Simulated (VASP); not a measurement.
All values below come from PBE GGA, VASP's PBE PAW potentials (set 64) (plane waves; VASP).

Input for VASP

### INCAR
```
! general
SYSTEM =Fe
PREC   =Accurate
ENCUT  =400   ! plane-wave cut-off (eV)
LREAL  =.FALSE.
LASPH  =.TRUE.

! electronic loop
EDIFF  =1E-6
NELM   =100
ALGO   =Normal
LMAXMIX=4

! smearing
ISMEAR =1
SIGMA  =0.1

! functional
GGA    =PE

! spin
ISPIN  =2   ! spin-polarised
MAGMOM =2.5
NUPDOWN=2

! ions
ISIF   =2

! output
LWAVE  =.FALSE.
LCHARG =.FALSE.
LORBIT =10
```

File POSCAR:
```
Fe
1
   -1.4206770000     1.4008470000     1.4736410000
    1.4206770000    -1.4008470000     1.4736410000
    1.4206770000     1.4008470000    -1.4736410000
Fe
1
Direct
  0.0000000000   0.0000000000   0.0000000000
```

KPOINTS:
```
K-points
0
G
  16 16 16
```

POTCAR, in this order: Fe (PBE.64 set). Program: vasp_std.

Output

OSZICAR:
```
       N       E                     dE             d eps       ncg     rms          rms(c)
DAV:   1     0.125716492498E+02    0.12572E+02   -0.35096E+03 23710   0.876E+02
DAV:   2    -0.900266776865E+01   -0.21574E+02   -0.20527E+02 22554   0.119E+02
DAV:   3    -0.923735068942E+01   -0.23468E+00   -0.23371E+00 25042   0.168E+01
DAV:   4    -0.923846168438E+01   -0.11110E-02   -0.11109E-02 24789   0.108E+00
DAV:   5    -0.923847238866E+01   -0.10704E-04   -0.10704E-04 24346   0.947E-02    0.110E+01
DAV:   6    -0.831134965934E+01    0.92712E+00   -0.13949E+01 23690   0.589E+01    0.564E+00
DAV:   7    -0.822178846091E+01    0.89561E-01   -0.95256E-01 23641   0.149E+01    0.327E+00
DAV:   8    -0.821391117840E+01    0.78773E-02   -0.75605E-03 27134   0.823E-01    0.118E+00
DAV:   9    -0.820675633704E+01    0.71548E-02   -0.83705E-03 30554   0.867E-01    0.242E-01
DAV:  10    -0.820643498139E+01    0.32136E-03   -0.49661E-04 22964   0.286E-01    0.478E-02
DAV:  11    -0.820645376945E+01   -0.18788E-04   -0.36965E-05 23282   0.851E-02    0.326E-02
DAV:  12    -0.820645489132E+01   -0.11219E-05   -0.39223E-06 23264   0.346E-02    0.106E-02
DAV:  13    -0.820645652244E+01   -0.16311E-05   -0.10705E-06 17035   0.146E-02    0.231E-03
DAV:  14    -0.820645630873E+01    0.21371E-06   -0.91721E-08 11246   0.418E-03
   1 F= -.82064563E+01 E0= -.82063374E+01  d E =-.356648E-03  mag=     2.0000
```

### OUTCAR
```
------------------------ aborting loop because EDIFF is reached ----------------------------------------
  FORCE on cell =-STRESS in cart. coord.  units (eV):
  Direction    XX          YY          ZZ          XY          YZ          ZX
  --------------------------------------------------------------------------------------
  Total       -0.7076853     -0.5426027     -1.0151655      0.0000000      0.0000000      0.0000000
  in kB      -96.6524795    -74.1062402   -138.6467491      0.0000000      0.0000000      0.0000000
  external PRESSURE =    -103.1351563 kB  Pullay stress =       0.0000000 kB
  volume of cell :       11.73
      direct lattice vectors                 reciprocal lattice vectors
    -1.420677000  1.400847000  1.473641000     0.000000000  0.356926916  0.339295663
     1.420677000 -1.400847000  1.473641000     0.351944883  0.000000000  0.339295663
     1.420677000  1.400847000 -1.473641000     0.351944883  0.356926916  0.000000000
 POSITION                                       TOTAL-FORCE (eV/Angst)
 -----------------------------------------------------------------------------------
      0.00000      0.00000      0.00000         0.000000     -0.000000      0.000000
 -----------------------------------------------------------------------------------
    total drift:                                0.000000      0.000000     -0.000000
  FREE ENERGIE OF THE ION-ELECTRON SYSTEM (eV)
  ---------------------------------------------------
  free  energy   TOTEN  =        -8.2064563087 eV

  energy  without entropy=       -8.2060996603  energy(sigma->0) =       -8.20633743

 total charge

# of ion       s       p       d       tot
------------------------------------------
    1        0.472   0.516   6.212   7.200

 magnetization (x)

# of ion       s       p       d       tot
------------------------------------------
    1       -0.014  -0.062   2.085   2.009
```
(Selected blocks of OUTCAR.)

The compound is Fe in the bcc structure. The cell was not relaxed at this level and is strained from cubic to body-centred orthorhombic (Immm). NUPDOWN holds the total moment at 2 μB. The run is one of a series of settings (NUPDOWN = 2 against the base run), some of them coarse on purpose.
